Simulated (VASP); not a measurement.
These are PBE GGA, VASP's PBE PAW potentials (set 64) (plane waves; VASP) values and carry that method's errors.

A VASP calculation is set up with these files.

**INCAR**
```
! general
SYSTEM  = ZrN
PREC    = Accurate
ENCUT   = 650
LREAL   = F
LASPH   = T

! electronic loop
EDIFF   = 1E-7
NELM    = 100
ALGO    = Normal
LMAXMIX = 4

! smearing
ISMEAR  = 1
SIGMA   = 0.1

! functional
GGA     = PE

! ions
IBRION  = 6
NSW     = 1
ISIF    = 3
POTIM   = 0.015
NFREE   = 2

! output
LWAVE   = F
LCHARG  = F
```

**KPOINTS**
```
Automatic
0
gamma
12 12 12
```

**POSCAR**
```
ZrN
1
    0.0000000000     2.2978447746     2.2978447746
    2.2978447746    -0.0000000000     2.2978447746
    2.2978447746     2.2978447746     0.0000000000
Zr N
1 1
Direct
  0.0000000000   0.0000000000   0.0000000000
  0.5000000000   0.5000000000   0.5000000000
```

POTCAR, in this order: Zr_sv N (PBE.64 set). Program: vasp_std.

Q: What will the output report for the number of irreducible k-points (NKPTS), number of bands (NBANDS), largest plane-wave count, number of space-group operations, FFT grid (NGX, NGY, NGZ)?

A: 
```
Property                                       Value
--------------------------------------  ------------
number of irreducible k-points (NKPTS)            72
number of bands (NBANDS)                          12
largest plane-wave count                         941
number of space-group operations                  48
FFT grid (NGX, NGY, NGZ)                28 × 28 × 28
```

The compound is ZrN in the rock salt structure. It was relaxed first. The electron count is odd and the run is not spin-polarised, which forces a metal.
